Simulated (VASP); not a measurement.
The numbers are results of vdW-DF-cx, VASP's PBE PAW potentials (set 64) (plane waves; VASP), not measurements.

Input for VASP

### KPOINTS
```
Automatic mesh
0
Gamma
12 12 9
0 0 0
```

### INCAR
```
! general
SYSTEM   = AlB2
PREC     = Accurate
ENCUT    = 520
LREAL    = F
LASPH    = T   ! aspherical one-centre terms

! electronic loop
EDIFF    = 1E-7   ! SCF stop (eV)
NELM     = 100   ! most electronic steps
ALGO     = Normal

! smearing
ISMEAR   = 1
SIGMA    = 0.1

! functional
GGA      = CX
LUSE_VDW = T
AGGAC    = 0.0

! ions
IBRION   = 2   ! conjugate gradients
NSW      = 30   ! most ionic steps
ISIF     = 4
EDIFFG   = -0.01

! output
LWAVE    = F
LCHARG   = F
```

**POSCAR**
```
AlB2
1.0
  1.4733536482  -2.5519229213   0.0000000000
  1.4733536482   2.5519229213   0.0000000000
  0.0000000000   0.0000000000   3.2187375192
Al B
1 2
Direct
  0.0000000000   0.0000000000   0.0000000000
  0.3333330000   0.6666670000   0.5000000000
  0.6666670000   0.3333330000   0.5000000000
```

POTCAR, in this order: Al B (PBE.64 set). Program: vasp_std.

The resulting files:

**OUTCAR**
```
 ion  position               nearest neighbor table
   1  0.000  0.000  0.000-   2 2.34   3 2.34   2 2.34   3 2.34   3 2.34   3 2.34   2 2.34   2 2.34
                             3 2.34   3 2.34   2 2.34   2 2.34
   2  0.333  0.667  0.500-   3 1.70   3 1.70   3 1.70   1 2.34   1 2.34   1 2.34   1 2.34   1 2.34
                             1 2.34
   3  0.667  0.333  0.500-   2 1.70   2 1.70   2 1.70   1 2.34   1 2.34   1 2.34   1 2.34   1 2.34
                             1 2.34
  LATTYP: Found a hexagonal cell.
 ALAT       =     2.9467069024
 C/A-ratio  =     1.0923168221
 Subroutine PRICEL returns:
 Original cell was already a primitive cell.
 Subroutine GETGRP returns: Found 24 space group operations
The static configuration has the point symmetry D_6h.
The dynamic configuration has the point symmetry D_6h.
 Subroutine INISYM returns: Found 24 space group operations
 Subroutine IBZKPT returns following result:
 Found     95 irreducible k-points:

 Following reciprocal coordinates:
            Coordinates               Weight
  0.000000  0.000000  0.000000      1.000000
  0.083333 -0.000000  0.000000      6.000000
  0.166667  0.000000  0.000000      6.000000
  0.250000  0.000000  0.000000      6.000000
...
```

File OSZICAR:
```
       N       E                     dE             d eps       ncg     rms          rms(c)
DAV:   1     0.716475020535E+01    0.71648E+01   -0.39751E+03  1624   0.880E+02
DAV:   2    -0.163205806129E+02   -0.23485E+02   -0.22547E+02  2208   0.126E+02
DAV:   3    -0.165770996439E+02   -0.25652E+00   -0.25415E+00  1968   0.150E+01
DAV:   4    -0.165776304005E+02   -0.53076E-03   -0.53076E-03  2448   0.605E-01
DAV:   5    -0.165776318612E+02   -0.14607E-05   -0.14619E-05  2032   0.131E-02    0.593E+00
DAV:   6    -0.152525396274E+02    0.13251E+01   -0.27516E+00  1768   0.978E+00    0.284E+00
DAV:   7    -0.150386878957E+02    0.21385E+00   -0.10998E+00  2056   0.625E+00    0.904E-01
DAV:   8    -0.150377035429E+02    0.98435E-03   -0.17740E-02  1704   0.145E+00    0.218E-01
DAV:   9    -0.150375288702E+02    0.17467E-03   -0.13930E-03  2240   0.253E-01    0.918E-02
DAV:  10    -0.150375381035E+02   -0.92333E-05   -0.23602E-05  1904   0.524E-02    0.247E-02
DAV:  11    -0.150375391070E+02   -0.10035E-05   -0.20531E-06  2280   0.158E-02    0.577E-03
DAV:  12    -0.150375390386E+02    0.68369E-07   -0.83102E-08  1568   0.235E-03
   1 F= -.15037539E+02 E0= -.15037621E+02  d E =-.150375E+02
       N       E                     dE             d eps       ncg     rms          rms(c)
DAV:   1    -0.150412219383E+02   -0.36828E-02   -0.93152E-02  2176   0.271E+00    0.198E-01
DAV:   2    -0.150392688798E+02    0.19531E-02   -0.47377E-03  1912   0.490E-01    0.964E-02
DAV:   3    -0.150389234838E+02    0.34540E-03   -0.16767E-03  1992   0.258E-01    0.299E-02
DAV:   4    -0.150389156207E+02    0.78631E-05   -0.40914E-05  1824   0.578E-02    0.110E-02
DAV:   5    -0.150389149738E+02    0.64692E-06   -0.31025E-06  2160   0.124E-02    0.396E-03
DAV:   6    -0.150389148974E+02    0.76345E-07   -0.35555E-07  1736   0.436E-03
   2 F= -.15038915E+02 E0= -.15038566E+02  d E =-.137586E-02
       N       E                     dE             d eps       ncg     rms          rms(c)
DAV:   1    -0.150400287289E+02   -0.11138E-02   -0.13767E-02  2208   0.104E+00    0.771E-02
DAV:   2    -0.150397331084E+02    0.29562E-03   -0.71031E-04  1928   0.190E-01    0.377E-02
DAV:   3    -0.150396798048E+02    0.53304E-04   -0.27537E-04  1952   0.104E-01    0.112E-02
DAV:   4    -0.150396793147E+02    0.49011E-06   -0.66759E-06  1824   0.232E-02    0.452E-03
DAV:   5    -0.150396793848E+02   -0.70064E-07   -0.66219E-07  1992   0.557E-03
   3 F= -.15039679E+02 E0= -.15039501E+02  d E =-.214035E-02
```

File OUTCAR:
```
------------------------ aborting loop because EDIFF is reached ----------------------------------------
  FORCE on cell =-STRESS in cart. coord.  units (eV):
  Direction    XX          YY          ZZ          XY          YZ          ZX
  --------------------------------------------------------------------------------------
  Total        1.8623444      1.8623437      1.8625695     -0.0000000      0.0000000     -0.0000000
  in kB      123.2765462    123.2765003    123.2914456     -0.0000000      0.0000000     -0.0000000
  external PRESSURE =     123.2814974 kB  Pullay stress =       0.0000000 kB
  volume of cell :       24.20
      direct lattice vectors                 reciprocal lattice vectors
     1.477317183 -2.558787944 -0.000000000     0.338451353 -0.195405016 -0.000000000
     1.477317183  2.558787944  0.000000000     0.338451353  0.195405016 -0.000000000
     0.000000000  0.000000000  3.201489435     0.000000000 -0.000000000  0.312354615
 POSITION                                       TOTAL-FORCE (eV/Angst)
 -----------------------------------------------------------------------------------
      0.00000      0.00000      0.00000         0.000000      0.000000      0.000000
      1.47732      0.85293      1.60074        -0.000000      0.000000     -0.000000
      1.47732     -0.85293      1.60074         0.000000     -0.000000      0.000000
 -----------------------------------------------------------------------------------
    total drift:                                0.000000     -0.000000      0.000000
  FREE ENERGIE OF THE ION-ELECTRON SYSTEM (eV)
  ---------------------------------------------------
  free  energy   TOTEN  =       -15.0396793848 eV

  energy  without entropy=      -15.0391442082  energy(sigma->0) =      -15.03950099

 reached required accuracy - stopping structural energy minimisation
```
(Selected blocks of OUTCAR.)

**CONTCAR**
```
AlB2
   1.00000000000000
     1.4773171829267528   -2.5587879437032295   -0.0000000000000000
     1.4773171829267528    2.5587879437032295    0.0000000000000000
     0.0000000000000000    0.0000000000000000    3.2014894348151874
  Al              B
     1     2
Direct
     0.0000000000000000    0.0000000000000000    0.0000000000000000
     0.3333330000000032    0.6666669999999968    0.5000000000000000
     0.6666669999999968    0.3333330000000032    0.5000000000000000
```

The compound is AlB2 in the AlB2 type structure. This cell is one point of a volume scan, at 0.94 of the reference volume. Symmetry was kept, so distortions that lower it aren't found. The electron count is odd and the run is not spin-polarised, which forces a metal.
